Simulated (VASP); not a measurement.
# AlN in VASP: notebook

Runs on AlN. Level: PBE. Tasks: single point.

Program: VASP 6.6.1. These are calculated values, not measurements. Logs are shortened: lines on timing, memory, paths and dates and some standing lists are left out, and cuts for length are marked.

## 1. The cell of the first run

The cell holds a slab with vacuum, 2 atoms: a = 3.001 Å, b = 3.001 Å, c = 23.200 Å, α = 90.00°, β = 90.00°, γ = 120.00°.

The cell was built by a generator and needn't be a form met in nature.

## 2. Single point, PBE (biaxial_xy strain -4.0%)

INCAR

```
ALGO = Normal
DIPOL = 0.5 0.5 0.500
EDIFF = 1E-7
ENCUT = 520
GGA = PE
IDIPOL = 3
ISIF = 2
ISMEAR = 0
LASPH = True
LCHARG = True
LDIPOL = True
LELF = True
LREAL = False
LUSENCCL = False
LVACPOTAV = True
LVHAR = True
LWAVE = False
NBANDS = 11
NELM = 80
PREC = Accurate
SIGMA = 0.01
```

KPOINTS

```
k-points
0
Gamma
  6 6 1
```

POSCAR

```
AlN
1.0
    3.0014029309      0.0000000000      0.0000000000
   -1.5007014654      2.5992911851      0.0000000000
    0.0000000000      0.0000000000     23.2000000000
Al N
1 1
Direct
    0.3333333333      0.6666666667      0.5000000000
    0.6666666667      0.3333333333      0.5000000000
```

Potentials or basis: VASP PAW PBE potentials, release 64 (Al, N).

Launch:

```
cat potpaw_PBE.64/Al/POTCAR potpaw_PBE.64/N/POTCAR > POTCAR
mpirun -np 1 vasp_std > vasp.out
```

OUTCAR:

```text
EDIFF = 1E-7
   ENCUT = 520
   GGA = PE
   ISIF = 2
   ISMEAR = 0
   LASPH = True
   LREAL = False
   NELM = 80
   PREC = Accurate

 ion  position               nearest neighbor table
   1  0.333  0.667  0.500-   2 1.73   2 1.73   2 1.73
   2  0.667  0.333  0.500-   1 1.73   1 1.73   1 1.73

  LATTYP: Found a hexagonal cell.
 ALAT       =     3.0014029309
 C/A-ratio  =     7.7297185797

  Lattice vectors:

 A1 = (   3.0014029309,   0.0000000000,   0.0000000000)
 A2 = (  -1.5007014654,   2.5992911851,   0.0000000000)
 A3 = (   0.0000000000,   0.0000000000,  23.2000000000)

Analysis of symmetry for initial positions (statically):
=====================================================================
 Subroutine PRICEL returns:
 Original cell was already a primitive cell.

 Routine SETGRP: Setting up the symmetry group for a
 hexagonal supercell.

 Subroutine GETGRP returns: Found 12 space group operations
 (whereof 12 operations were pure point group operations)
 out of a pool of 24 trial point group operations.

The static configuration has the point symmetry D_3h.

Analysis of symmetry for dynamics (positions and initial velocities):
=====================================================================
 Subroutine PRICEL returns:
 Original cell was already a primitive cell.

 Routine SETGRP: Setting up the symmetry group for a
 hexagonal supercell.

 Subroutine GETGRP returns: Found 12 space group operations
 (whereof 12 operations were pure point group operations)
 out of a pool of 24 trial point group operations.

The dynamic configuration has the point symmetry D_3h.

 Subroutine INISYM returns: Found 12 space group operations
 (whereof 12 operations are pure point group operations),
 and found     1 'primitive' translations

----------------------------------------------------------------------------------------

                                     Primitive cell

  volume of cell :     180.9953

  direct lattice vectors                    reciprocal lattice vectors
     3.001402931  0.000000000  0.000000000     0.333177525  0.192360134 -0.000000000
    -1.500701465  2.599291185  0.000000000     0.000000000  0.384720267  0.000000000
     0.000000000  0.000000000 23.200000000     0.000000000 -0.000000000  0.043103448

  length of vectors
     3.001402931  3.001402931 23.200000000     0.384720267  0.384720267  0.043103448

  position of ions in fractional coordinates (direct lattice)
     0.333333333  0.666666667  0.500000000
     0.666666667  0.333333333  0.500000000

  ion indices of the primitive-cell ions
   primitive index   ion index
                 1           1
                 2           2

----------------------------------------------------------------------------------------

 KPOINTS: k-points

Automatic generation of k-mesh.
 Grid dimensions read from file:
 generate k-points for:    6    6    1

 Generating k-lattice:

  Cartesian coordinates                     Fractional coordinates (reciprocal lattice)
     0.055529587  0.032060022 -0.000000000     0.166666667  0.000000000  0.000000000
     0.000000000  0.064120045  0.000000000     0.000000000  0.166666667  0.000000000
     0.000000000 -0.000000000  0.043103448     0.000000000  0.000000000  1.000000000

  Length of vectors
     0.064120045  0.064120045  0.043103448

  Shift w.r.t. Gamma in fractional coordinates (k-lattice)
     0.000000000  0.000000000  0.000000000

 Subroutine IBZKPT returns following result:
 ===========================================

 Found      7 irreducible k-points:

 Following reciprocal coordinates:
            Coordinates               Weight
  0.000000  0.000000  0.000000      1.000000
  0.166667  0.000000  0.000000      6.000000
  0.333333  0.000000  0.000000      6.000000
  0.500000  0.000000  0.000000      3.000000
  0.166667  0.166667  0.000000      6.000000
  0.333333  0.166667  0.000000     12.000000
  0.333333  0.333333  0.000000      2.000000
   k-points           NKPTS =      7   k-points in BZ     NKDIM =      7   number of bands    NBANDS=     11
   number of dos      NEDOS =    301   number of ions     NIONS =      2
   total plane-waves  NPLWV = 103680
   dimension x,y,z NGX =    24 NGY =   24 NGZ =  180
   dimension x,y,z NGXF=    48 NGYF=   48 NGZF=  360
   ions per type =               1   1
   NGX,Y,Z   is equivalent  to a cutoff of  13.29, 13.29, 12.90 a.u.
   NGXF,Y,Z  is equivalent  to a cutoff of  26.59, 26.59, 25.80 a.u.
 SYSTEM =  unknown system
   PREC   = accura    normal or accurate (medium, high low for compatibility)
   ISTART =      0    job   : 0-new  1-cont  2-samecut
   ICHARG =      2    charge: 1-file 2-atom 10-const
   ISPIN  =      1    spin polarized calculation?
   LNONCOLLINEAR =      F non collinear calculations
   LSORBIT =      F    spin-orbit coupling
   LASPH  =      T    aspherical Exc in radial PAW
   ENCUT  =  520.0 eV  38.22 Ry    6.18 a.u.   5.58  5.58 43.14*2*pi/ulx,y,z
   NELM   =     80;   NELMIN=  2; NELMDL= -5     # of ELM steps
   EDIFF  = 0.1E-06   stopping-criterion for ELM
   LREAL  =      F    real-space projection
   EDIFFG = 0.1E-05   stopping-criterion for IOM
   NSW    =      0    number of steps for IOM
   IBRION =     -1    ionic relax: 0-MD 1-quasi-New 2-CG
   NFREE  =      0    steps in history (QN), initial steepest desc. (CG)
   ISIF   =      2    stress and relaxation
   ISYM   =      2    0-nonsym 1-usesym 2-fastsym
   POTIM  = 0.5000    time-step for ionic-motion
   TEBEG  =    0.0;   TEEND  =   0.0 temperature during run
   PSTRESS=    0.0 pullay stress
   NELECT =       8.0000    total number of electrons
   NUPDOWN=      -1.0000    fix difference up-down
   EMIN   =  10.00;   EMAX   =-10.00  energy-range for DOS
   EFERMI =   0.00;   METHOD = LEGACY
   ISMEAR =     0;   SIGMA  =   0.01  broadening in eV -4-tet -1-fermi 0-gaus
   EFERMI_NEDOS =   21; number of points for ismear=-14 and -15
   IALGO  =     38    algorithm
   IMIX   =      4    mixing-type and parameters
     AMIX     =   0.40;   BMIX     =  1.00
     AMIX_MAG =   1.60;   BMIX_MAG =  1.00
  volume/ion in A,a.u.               =      90.50       610.71
  Fermi-wavevector in a.u.,A,eV,Ry     =   0.578827  1.093825  4.558512  0.335041
  Thomas-Fermi vector in A             =   1.622290
   LORBIT       =      0    0 simple, 1 ext, 2 COOP (PROOUT), +10 PAW based schemes
   GGA     = PE    functional components
   LHFCALC =     F    Hartree Fock is set to
   AEXX    =    0.0000 exact exchange contribution
   IVDW    =     0    specifies the selected vdW correction
   LEPSILON=     F    determine dielectric tensor
   LRPA    =     F    only Hartree local field effects (RPA)
 non-spin polarized calculation
 Gauss-broadening in eV      SIGMA  =   0.01
  energy-cutoff  :      520.00
  volume of cell :      181.00
 maximum number of plane-waves:      4947
 NGX is ok and might be reduce to    24
   NGX = 11   NGY = 11   NGZ = 87

 dipolmoment           0.000000      0.000000      0.000000 electrons x Angstroem

 number of electron       8.0000001 magnetization

 dipolmoment           0.000000      0.000000     -0.000000 electrons x Angstroem

 Free energy of the ion-electron system (eV)
  ---------------------------------------------------
  ext. energy  EPLUGINS =         0.00000000
  ---------------------------------------------------
  free energy    TOTEN  =       -13.66935506 eV

  energy without entropy =      -13.66935506  energy(sigma->0) =      -13.66935506

 E-fermi :  -3.9776     XC(G=0):  -1.8330

 val. band max:       -4.0603055117   @ k =   0.3333   0.3333   0.0000
 cond. band min:      -0.8508845872   @ k =   0.0000   0.0000   0.0000
 fundamental gap:      3.2094209245
 Fermi energy:        -3.9776021254

 k-point     1 :       0.0000    0.0000    0.0000
  band No.  band energies     occupation
      1     -18.0614      2.00000
      2      -6.5611      2.00000
      3      -4.6176      2.00000
      4      -4.6176      2.00000
      5      -0.8509      0.00000
      6       0.8689      0.00000
      7       1.3166      0.00000
      8       1.9305      0.00000
      9       1.9458      0.00000
     10       3.2785      0.00000
     11       3.3096      0.00000

 k-point     2 :       0.1667    0.0000    0.0000
  band No.  band energies     occupation
      1     -17.7275      2.00000
      2      -6.1532      2.00000
      3      -5.9112      2.00000
      4      -4.8200      2.00000
      5      -0.0395      0.00000
      6       1.3656      0.00000
      7       1.9456      0.00000
      8       2.4822      0.00000
      9       2.6130      0.00000
     10       3.7522      0.00000
     11       3.9697      0.00000

 k-point     3 :       0.3333    0.0000    0.0000
  band No.  band energies     occupation
      1     -16.9280      2.00000
      2      -8.0059      2.00000
      3      -5.1862      2.00000
      4      -5.1164      2.00000
      5       1.6699      0.00000
      6       2.0982      0.00000
      7       3.7736      0.00000
      8       3.9541      0.00000
      9       4.2848      0.00000
     10       4.8589      0.00000
     11       5.1098      0.00000

 k-point     4 :       0.5000    0.0000    0.0000
  band No.  band energies     occupation
      1     -16.4220      2.00000
      2      -9.0182      2.00000
      3      -5.3535      2.00000
      4      -4.3869      2.00000
      5       1.6308      0.00000
      6       2.8566      0.00000
      7       4.7861      0.00000
      8       5.9548      0.00000
      9       6.3156      0.00000
     10       6.8757      0.00000
     11       6.8824      0.00000

 k-point     5 :       0.1667    0.1667    0.0000
  band No.  band energies     occupation
      1     -17.1534      2.00000
      2      -7.2723      2.00000
      3      -5.4592      2.00000
      4      -5.4206      2.00000
      5       1.2400      0.00000
      6       2.0740      0.00000
      7       3.1851      0.00000
      8       3.5042      0.00000
      9       3.8633      0.00000
     10       4.5091      0.00000
     11       5.2308      0.00000

 k-point     6 :       0.3333    0.1667    0.0000
  band No.  band energies     occupation
      1     -16.4477      2.00000
      2      -8.4960      2.00000
      3      -6.2143      2.00000
      4      -4.4375      2.00000
      5       2.0951      0.00000
      6       3.2675      0.00000
      7       5.1421      0.00000
      8       5.4284      0.00000
      9       5.6662      0.00000
     10       6.1817      0.00000
     11       6.2623      0.00000

 k-point     7 :       0.3333    0.3333    0.0000
  band No.  band energies     occupation
      1     -16.1930      2.00000
      2      -7.8206      2.00000
      3      -7.7874      2.00000
      4      -4.0603      2.00000
      5       2.5420      0.00000
      6       4.5509      0.00000
      7       4.8129      0.00000
      8       5.7690      0.00000
      9       7.1715      0.00000
     10       8.0151      0.00000
     11       8.4993      0.00000

------------------------ aborting loop because EDIFF is reached ----------------------------------------

 vacuum level on the upper side and lower side of the slab       (xc-potential included)        -0.115        -0.115

  FORCE on cell =-STRESS in cart. coord.  units (eV):
  Direction    XX          YY          ZZ          XY          YZ          ZX
  --------------------------------------------------------------------------------------
  -------------------------------------------------------------------------------------
  Total        5.0428282      5.0428282     -0.0123579      0.0000000      0.0000000      0.0000000
  in kB       44.6393164     44.6393164     -0.1093927      0.0000000      0.0000000      0.0000000
  external PRESSURE =      29.7230800 kB  Pullay stress =       0.0000000 kB

 VOLUME and BASIS-vectors are now :
 -----------------------------------------------------------------------------
  energy-cutoff  :      520.00
  volume of cell :      181.00
      direct lattice vectors                 reciprocal lattice vectors
     3.001402931  0.000000000  0.000000000     0.333177525  0.192360134 -0.000000000
    -1.500701465  2.599291185  0.000000000     0.000000000  0.384720267  0.000000000
     0.000000000  0.000000000 23.200000000     0.000000000 -0.000000000  0.043103448

 POSITION                                       TOTAL-FORCE (eV/Angst)
 -----------------------------------------------------------------------------------
     -0.00000      1.73286     11.60000        -0.000000      0.000000      0.000000
      1.50070      0.86643     11.60000         0.000000     -0.000000      0.000000
 -----------------------------------------------------------------------------------
    total drift:                               -0.000001      0.000001      0.000000

  FREE ENERGIE OF THE ION-ELECTRON SYSTEM (eV)
  ---------------------------------------------------
  free  energy   TOTEN  =       -13.6693550642 eV

  energy  without entropy=      -13.6693550642  energy(sigma->0) =      -13.66935506

 vacuum level on the upper side and lower side of the slab         1.278         1.278
```

Wall time 22 s (1 × NVIDIA H100 80GB with 1 thread of Intel Xeon Platinum 8481C at 2.70GHz (Sapphire Rapids), shared host); peak memory 1.2 GiB.

What came out:

```
Free energy                            : -13.6694 eV
Band gap on the k mesh                 : 3.21 eV, indirect (least direct gap 3.77 eV)
Ionisation potential of the upper face : 5.34 eV
```

Levels at points of the mesh, in eV from the valence-band top:
```
           k point  band 1  band 2  band 3  band 4  band 5  band 6  band 7  band 8
(0.00, 0.00, 0.00)  -14.00   -2.50   -0.56   -0.56    3.21    4.93    5.38    5.99
(0.50, 0.00, 0.00)  -12.36   -4.96   -1.29   -0.33    5.69    6.92    8.85   10.02
```

## 3. Single point, PBE (uniaxial_y strain -3.0%)

INCAR

```
ALGO = Normal
DIPOL = 0.5 0.5 0.500
EDIFF = 1E-6
ENCUT = 520
GGA = PE
IDIPOL = 3
ISIF = 2
ISMEAR = 0
LASPH = T
LCHARG = F
LDIPOL = T
LREAL = F
LUSENCCL = F
LWAVE = F
NBANDS = 11
NELM = 100
PREC = Accurate
SIGMA = 0.01
```

KPOINTS is that of step 2.

POSCAR

```
AlN
1.0
    3.1264613863      0.0000000000      0.0000000000
   -1.5632306931      2.6263671350      0.0000000000
    0.0000000000      0.0000000000     23.2000000000
Al N
1 1
Direct
    0.3310419368      0.6620838736      0.5000000000
    0.6689580632      0.3379161264      0.5000000000
```

Potentials or basis: VASP PAW PBE potentials, release 64 (Al, N).

Launch:

```
cat potpaw_PBE.64/Al/POTCAR potpaw_PBE.64/N/POTCAR > POTCAR
mpirun -np 1 vasp_std > vasp.out
```

Run time: 28 s. Hardware: 1 × NVIDIA H100 80GB with 1 thread of Intel Xeon Platinum 8481C at 2.70GHz (Sapphire Rapids), shared host; peak memory 1.2 GiB.

The run converged. Its results:

* Free energy: -13.8330 eV
* Band gap on the k mesh: 3.03 eV, indirect (least direct gap 3.55 eV)

Levels at points of the mesh, in eV from the valence-band top:
```
           k point  band 2  band 3  band 4  band 5  band 6  band 7
(0.00, 0.00, 0.00)   -2.35   -0.79   -0.52    3.03    4.89    5.32
(0.50, 0.00, 0.00)   -4.94   -1.28   -0.34    5.36    6.53    8.43
(0.00, 0.50, 0.00)   -4.78   -1.62   -0.24    5.62    6.20    8.66
```
